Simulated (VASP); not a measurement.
Computed with TPSS meta-GGA, VASP's PBE PAW potentials (set 64) (plane waves; VASP).

Input for VASP

### INCAR
```
NELM  =  100   # most electronic steps
LREAL  =  .False.
ISMEAR  =  0
ALGO  =  Normal
PREC  =  Accurate
LCHARG  =  .False.
SYSTEM  =  ZnF2
METAGGA  =  TPSS
LASPH  =  .True.
ENCUT  =  520
LWAVE  =  .False.
IBRION  =  2
ISIF  =  4   # ions and shape, fixed volume
SIGMA  =  0.05
NSW  =  30   # most ionic steps
EDIFF  =  1E-7   # SCF stop (eV)
EDIFFG  =  -0.01   # ionic stop
LMIXTAU  =  .True.
LMAXMIX  =  4   # l cut-off of mixed one-centre charges
```

POSCAR:
```
ZnF2
1.0
  4.6504672173   0.0000000000   0.0000000000
  0.0000000000   4.6504672173   0.0000000000
  0.0000000000   0.0000000000   3.0935547701
Zn F
2 4
Cart
  0.0000000000   0.0000000000   0.0000000000
  2.3252336087   2.3252336087   1.5467773850
  1.4138710562   1.4138710562   0.0000000000
  3.7391046648   0.9113625525   1.5467773850
  0.9113625525   3.7391046648   1.5467773850
  3.2365961611   3.2365961611   0.0000000000
```

KPOINTS:
```
Automatic mesh
0
Gamma
5 5 7
0 0 0
```

POTCAR, in this order: Zn F (PBE.64 set). Program: vasp_std.

Output of the run:

OUTCAR:
```
 ion  position               nearest neighbor table
   1  0.000  0.000  0.000-   3 2.00   6 2.00   5 2.01   4 2.01   4 2.01   5 2.01
   2  0.500  0.500  0.500-   4 2.00   5 2.00   3 2.01   6 2.01   3 2.01   6 2.01
   3  0.304  0.304  0.000-   1 2.00   2 2.01   2 2.01
   4  0.804  0.196  0.500-   2 2.00   1 2.01   1 2.01
   5  0.196  0.804  0.500-   2 2.00   1 2.01   1 2.01
   6  0.696  0.696  0.000-   1 2.00   2 2.01   2 2.01
  LATTYP: Found a simple tetragonal cell.
 ALAT       =     4.6504672173
 C/A-ratio  =     0.6652137571
 Subroutine PRICEL returns:
 Original cell was already a primitive cell.
 Subroutine GETGRP returns: Found 16 space group operations
The static configuration has the point symmetry D_2h.
 The point group associated with its full space group is D_4h.
The dynamic configuration has the point symmetry D_2h.
 Subroutine INISYM returns: Found 16 space group operations
 Subroutine IBZKPT returns following result:
 Found     24 irreducible k-points:

 Following reciprocal coordinates:
            Coordinates               Weight
  0.000000  0.000000  0.000000      1.000000
  0.200000  0.000000  0.000000      4.000000
  0.400000  0.000000  0.000000      4.000000
  0.200000  0.200000  0.000000      4.000000
  0.400000  0.200000  0.000000      8.000000
  0.400000  0.400000  0.000000      4.000000
  0.000000  0.000000  0.142857      2.000000
  0.200000  0.000000  0.142857      8.000000
  0.400000  0.000000  0.142857      8.000000
  0.200000  0.200000  0.142857      8.000000
  0.400000  0.200000  0.142857     16.000000
  0.400000  0.400000  0.142857      8.000000
  0.000000  0.000000  0.285714      2.000000
  0.200000  0.000000  0.285714      8.000000
  0.400000  0.000000  0.285714      8.000000
  0.200000  0.200000  0.285714      8.000000
  0.400000  0.200000  0.285714     16.000000
  0.400000  0.400000  0.285714      8.000000
  0.000000  0.000000  0.428571      2.000000
  0.200000  0.000000  0.428571      8.000000
  0.400000  0.000000  0.428571      8.000000
  0.200000  0.200000  0.428571      8.000000
  0.400000  0.200000  0.428571     16.000000
  0.400000  0.400000  0.428571      8.000000
   k-points           NKPTS =     24   k-points in BZ     NKDIM =     24   number of bands    NBANDS=     31
   number of dos      NEDOS =    301   number of ions     NIONS =      6
   total plane-waves  NPLWV =  31104
   dimension x,y,z NGX =    36 NGY =   36 NGZ =   24
   dimension x,y,z NGXF=    72 NGYF=   72 NGZF=   48
   ions per type =               2   4
   PREC   = accura    normal or accurate (medium, high low for compatibility)
   ISTART =      0    job   : 0-new  1-cont  2-samecut
   ICHARG =      2    charge: 1-file 2-atom 10-const
   ISPIN  =      1    spin polarized calculation?
   LNONCOLLINEAR =      F non collinear calculations
   LSORBIT =      F    spin-orbit coupling
   INIWAV =      1    electr: 0-lowe 1-rand  2-diag
   ENCUT  =  520.0 eV  38.22 Ry    6.18 a.u.   8.65  8.65  5.75*2*pi/ulx,y,z
   NELM   =    100;   NELMIN=  2; NELMDL= -5     # of ELM steps
   EDIFF  = 0.1E-06   stopping-criterion for ELM
   LREAL  =      F    real-space projection
   NLSPLINE    = F    spline interpolate recip. space projectors
   LMAXMIX     =    4 max onsite mixed and CHGCAR
   VOSKOWN=      0    Vosko Wilk Nusair interpolation
   EDIFFG = -.1E-01   stopping-criterion for IOM
   NSW    =     30    number of steps for IOM
   NBLOCK =      1;   KBLOCK =     30    inner block; outer block
   IBRION =      2    ionic relax: 0-MD 1-quasi-New 2-CG
   NFREE  =      1    steps in history (QN), initial steepest desc. (CG)
   ISIF   =      4    stress and relaxation
   ISYM   =      2    0-nonsym 1-usesym 2-fastsym
   TEIN   =    0.0    initial temperature
   TEBEG  =    0.0;   TEEND  =   0.0 temperature during run
...
```

File OSZICAR:
```
       N       E                     dE             d eps       ncg     rms          rms(c)
DAV:   1     0.601100778344E+03    0.60110E+03   -0.28628E+04  1511   0.238E+03
DAV:   2     0.284317197615E+02   -0.57267E+03   -0.54897E+03  1630   0.565E+02
DAV:   3    -0.404807604489E+02   -0.68912E+02   -0.68510E+02  1761   0.209E+02
DAV:   4    -0.420401676163E+02   -0.15594E+01   -0.15582E+01  1726   0.339E+01
DAV:   5    -0.420557779517E+02   -0.15610E-01   -0.15610E-01  1747   0.323E+00    0.153E+01
DAV:   6    -0.495624948433E+02   -0.75067E+01   -0.11433E+02  1488   0.126E+02    0.112E+01
DAV:   7    -0.498352441645E+02   -0.27275E+00   -0.24204E+00  2097   0.246E+01    0.792E+00
DAV:   8    -0.500713507571E+02   -0.23611E+00   -0.93587E+00  2314   0.324E+01    0.521E+00
DAV:   9    -0.492821383800E+02    0.78921E+00   -0.12761E+00  1721   0.120E+01    0.278E+00
DAV:  10    -0.496931318266E+02   -0.41099E+00   -0.13110E+00  1509   0.106E+01    0.760E-01
DAV:  11    -0.497895442950E+02   -0.96412E-01   -0.19490E-01  1510   0.490E+00    0.846E-01
DAV:  12    -0.498018278381E+02   -0.12284E-01   -0.21179E-02  1868   0.146E+00    0.376E-01
DAV:  13    -0.497678777234E+02    0.33950E-01   -0.11882E-02  1516   0.117E+00    0.138E-01
DAV:  14    -0.498025626061E+02   -0.34685E-01   -0.11864E-02  1566   0.107E+00    0.199E-01
DAV:  15    -0.498039430713E+02   -0.13805E-02   -0.10169E-03  2053   0.440E-01    0.140E-01
DAV:  16    -0.498036736705E+02    0.26940E-03   -0.12468E-03  1692   0.373E-01    0.261E-02
DAV:  17    -0.498042326552E+02   -0.55898E-03   -0.10739E-04  1556   0.132E-01    0.234E-02
DAV:  18    -0.498042583691E+02   -0.25714E-04   -0.44720E-05  1747   0.666E-02    0.457E-03
DAV:  19    -0.498042630912E+02   -0.47221E-05   -0.29038E-06  1607   0.170E-02    0.174E-03
DAV:  20    -0.498042632268E+02   -0.13563E-06   -0.18806E-07  1108   0.113E-02    0.105E-03
DAV:  21    -0.498042635001E+02   -0.27326E-06   -0.15174E-07  1052   0.497E-03    0.335E-04
DAV:  22    -0.498042635786E+02   -0.78533E-07   -0.53856E-08   961   0.313E-03
   1 F= -.49804264E+02 E0= -.49804264E+02  d E =-.498043E+02
       N       E                     dE             d eps       ncg     rms          rms(c)
DAV:   1    -0.498074746782E+02   -0.32112E-02   -0.13427E+00  1488   0.909E+00    0.680E-01
DAV:   2    -0.498091985041E+02   -0.17238E-02   -0.68803E-02  1747   0.236E+00    0.395E-01
DAV:   3    -0.498075466674E+02    0.16518E-02   -0.24528E-03  2102   0.573E-01    0.131E-01
DAV:   4    -0.498074188661E+02    0.12780E-03   -0.10445E-03  2073   0.405E-01    0.158E-02
DAV:   5    -0.498076741050E+02   -0.25524E-03   -0.67432E-04  1516   0.270E-01    0.177E-02
DAV:   6    -0.498080401660E+02   -0.36606E-03   -0.66030E-05  1628   0.765E-02    0.703E-03
DAV:   7    -0.498080489656E+02   -0.87997E-05   -0.13317E-05  1698   0.359E-02    0.230E-03
DAV:   8    -0.498080563352E+02   -0.73696E-05   -0.97381E-06  1600   0.244E-02    0.174E-03
DAV:   9    -0.498080560069E+02    0.32834E-06   -0.14582E-07  1282   0.431E-03    0.134E-03
DAV:  10    -0.498080571240E+02   -0.11172E-05   -0.63559E-07  1614   0.625E-03    0.308E-04
DAV:  11    -0.498080571923E+02   -0.68213E-07   -0.48223E-08   842   0.238E-03
   2 F= -.49808057E+02 E0= -.49808057E+02  d E =-.379361E-02
       N       E                     dE             d eps       ncg     rms          rms(c)
DAV:   1    -0.498084983459E+02   -0.44122E-03   -0.72144E-01  1488   0.666E+00    0.498E-01
DAV:   2    -0.498094372928E+02   -0.93895E-03   -0.36926E-02  1740   0.173E+00    0.289E-01
DAV:   3    -0.498085543817E+02    0.88291E-03   -0.13242E-03  2094   0.418E-01    0.958E-02
DAV:   4    -0.498084864483E+02    0.67933E-04   -0.55574E-04  2095   0.295E-01    0.113E-02
DAV:   5    -0.498086228271E+02   -0.13638E-03   -0.36167E-04  1509   0.198E-01    0.128E-02
DAV:   6    -0.498088233812E+02   -0.20055E-03   -0.42053E-05  1607   0.618E-02    0.455E-03
DAV:   7    -0.498088274502E+02   -0.40690E-05   -0.59402E-06  1698   0.251E-02    0.138E-03
DAV:   8    -0.498088282910E+02   -0.84083E-06   -0.33509E-06  1586   0.144E-02    0.127E-03
DAV:   9    -0.498088286830E+02   -0.39199E-06   -0.12633E-07  1129   0.356E-03    0.683E-04
DAV:  10    -0.498088290275E+02   -0.34444E-06   -0.26857E-07  1317   0.428E-03    0.272E-04
DAV:  11    -0.498088290618E+02   -0.34328E-07   -0.23093E-08   758   0.215E-03
   3 F= -.49808829E+02 E0= -.49808829E+02  d E =-.456548E-02
       N       E                     dE             d eps       ncg     rms          rms(c)
DAV:   1    -0.498088302847E+02   -0.12573E-05   -0.16149E-03  1488   0.315E-01    0.236E-02
DAV:   2    -0.498088326235E+02   -0.23388E-05   -0.82826E-05  1733   0.823E-02    0.136E-02
DAV:   3    -0.498088306819E+02    0.19416E-05   -0.29717E-06  2062   0.202E-02    0.458E-03
DAV:   4    -0.498088305972E+02    0.84686E-07   -0.11898E-06  2030   0.139E-02    0.530E-04
DAV:   5    -0.498088308662E+02   -0.26898E-06   -0.79110E-07  1509   0.930E-03    0.601E-04
DAV:   6    -0.498088313181E+02   -0.45190E-06   -0.90261E-08   779   0.314E-03    0.254E-04
DAV:   7    -0.498088313014E+02    0.16698E-07   -0.16324E-08   744   0.216E-03
   4 F= -.49808831E+02 E0= -.49808831E+02  d E =-.456772E-02
       N       E                     dE             d eps       ncg     rms          rms(c)
DAV:   1    -0.498089510759E+02   -0.11976E-03   -0.25496E-02  1488   0.126E+00    0.986E-02
DAV:   2    -0.498089461736E+02    0.49023E-05   -0.95065E-04  1726   0.296E-01    0.596E-02
DAV:   3    -0.498089044931E+02    0.41680E-04   -0.56684E-05  1881   0.845E-02    0.148E-02
DAV:   4    -0.498089104797E+02   -0.59866E-05   -0.21760E-05  1646   0.508E-02    0.214E-03
DAV:   5    -0.498089129764E+02   -0.24967E-05   -0.10654E-05  1502   0.343E-02    0.215E-03
DAV:   6    -0.498089194137E+02   -0.64372E-05   -0.12563E-06  1639   0.129E-02    0.684E-04
DAV:   7    -0.498089194521E+02   -0.38456E-07   -0.12127E-07   989   0.392E-03
   5 F= -.49808919E+02 E0= -.49808919E+02  d E =-.881508E-04
       N       E                     dE             d eps       ncg     rms          rms(c)
DAV:   1    -0.498090612473E+02   -0.14183E-03   -0.63241E-02  1488   0.199E+00    0.155E-01
DAV:   2    -0.498090501164E+02    0.11131E-04   -0.23606E-03  1726   0.466E-01    0.938E-02
DAV:   3    -0.498089454062E+02    0.10471E-03   -0.14179E-04  1889   0.133E-01    0.233E-02
DAV:   4    -0.498089616927E+02   -0.16286E-04   -0.55651E-05  1630   0.812E-02    0.338E-03
DAV:   5    -0.498089684972E+02   -0.68045E-05   -0.27141E-05  1502   0.546E-02    0.339E-03
DAV:   6    -0.498089848825E+02   -0.16385E-04   -0.30823E-06  1662   0.200E-02    0.109E-03
DAV:   7    -0.498089850222E+02   -0.13970E-06   -0.34041E-07  1411   0.615E-03    0.332E-04
DAV:   8    -0.498089852409E+02   -0.21865E-06   -0.78123E-08   779   0.244E-03    0.274E-04
DAV:   9    -0.498089852982E+02   -0.57355E-07   -0.34615E-08   821   0.213E-03
   6 F= -.49808985E+02 E0= -.49808985E+02  d E =-.153997E-03
```

**OUTCAR**
```
------------------------ aborting loop because EDIFF is reached ----------------------------------------
  FORCE on cell =-STRESS in cart. coord.  units (eV):
  Direction    XX          YY          ZZ          XY          YZ          ZX
  --------------------------------------------------------------------------------------
  Total        3.2917833      3.2917833      3.3035678     -0.0000000      0.0000000      0.0000000
  in kB       78.8298744     78.8298744     79.1120828     -0.0000000      0.0000000      0.0000000
  external PRESSURE =      78.9239439 kB  Pullay stress =       0.0000000 kB
  volume of cell :       66.90
      direct lattice vectors                 reciprocal lattice vectors
     4.631043813 -0.000000000  0.000000000     0.215934040  0.000000000  0.000000000
    -0.000000000  4.631043813  0.000000000     0.000000000  0.215934040  0.000000000
     0.000000000  0.000000000  3.119559005     0.000000000  0.000000000  0.320558130
 POSITION                                       TOTAL-FORCE (eV/Angst)
 -----------------------------------------------------------------------------------
      0.00000     -0.00000      0.00000         0.000000      0.000000     -0.000000
      2.31552      2.31552      1.55978         0.000000      0.000000     -0.000000
      1.40294      1.40294      3.11956         0.001152      0.001152      0.000000
      3.71846      0.91258      1.55978         0.001152     -0.001152     -0.000000
      0.91258      3.71846      1.55978        -0.001152      0.001152     -0.000000
      3.22811      3.22811      0.00000        -0.001152     -0.001152     -0.000000
 -----------------------------------------------------------------------------------
    total drift:                                0.000000      0.000000     -0.000000
  FREE ENERGIE OF THE ION-ELECTRON SYSTEM (eV)
  ---------------------------------------------------
  free  energy   TOTEN  =       -49.8089852982 eV

  energy  without entropy=      -49.8089852982  energy(sigma->0) =      -49.80898530

 reached required accuracy - stopping structural energy minimisation
```
(Selected blocks of OUTCAR.)

**CONTCAR**
```
ZnF2
   1.00000000000000
     4.6310438125877615   -0.0000000000000000    0.0000000000000000
    -0.0000000000000000    4.6310438125877615    0.0000000000000000
     0.0000000000000000    0.0000000000000000    3.1195590046432922
  Zn              F
     2     4
Direct
     0.0000000000000000    0.0000000000000000    0.0000000000000000
     0.5000000000000000    0.5000000000000000    0.5000000000000000
     0.3029421361863591    0.3029421361863591    1.0000000000000000
     0.8029421361863591    0.1970578638136408    0.5000000000000000
     0.1970578638136408    0.8029421361863591    0.5000000000000000
     0.6970578638136409    0.6970578638136409    0.0000000000000000
```

### OUTCAR
```
 val. band max:       -0.8995093656   @ k =   0.0000   0.0000   0.0000

 cond. band min:       2.8755310710   @ k =   0.0000   0.0000   0.0000


 Fermi energy:        -0.6297577295

 k-point     1 :       0.0000    0.0000    0.0000
  band No.  band energies     occupation
      1     -23.7050      2.00000
      2     -22.8760      2.00000
      3     -22.8760      2.00000
      4     -22.8411      2.00000
      5      -7.5379      2.00000
      6      -6.5941      2.00000
      7      -5.7560      2.00000
      8      -5.7560      2.00000
      9      -5.7418      2.00000
     10      -4.5880      2.00000
     11      -4.5880      2.00000
     12      -4.5014      2.00000
     13      -4.0862      2.00000
     14      -4.0067      2.00000
     15      -3.9623      2.00000
     16      -3.9623      2.00000
     17      -3.9105      2.00000
     18      -3.4594      2.00000
     19      -3.2016      2.00000
     20      -2.6750      2.00000
     21      -2.6750      2.00000
     22      -2.6406      2.00000
     23      -2.3258      2.00000
     24      -1.3321      2.00000
     25      -1.3321      2.00000
     26      -0.8995      2.00000
     27       2.8755      0.00000
     28       8.9819      0.00000
     29       9.0209      0.00000
     30       9.0209      0.00000
     31      13.1278      0.00000

 k-point     2 :       0.2000    0.0000    0.0000
  band No.  band energies     occupation
      1     -23.6390      2.00000
      2     -23.0078      2.00000
      3     -22.8625      2.00000
      4     -22.7961      2.00000
      5      -7.3349      2.00000
      6      -6.5295      2.00000
      7      -5.7472      2.00000
      8      -5.7394      2.00000
      9      -5.6217      2.00000
     10      -4.9515      2.00000
     11      -4.9183      2.00000
     12      -4.5713      2.00000
     13      -4.1628      2.00000
     14      -4.1159      2.00000
     15      -3.8845      2.00000
     16      -3.7666      2.00000
     17      -3.7605      2.00000
...
```

The compound is ZnF2 in the rutile structure. This cell is one point of a volume scan, at 0.94 of the reference volume. Symmetry was kept, so distortions that lower it aren't found.
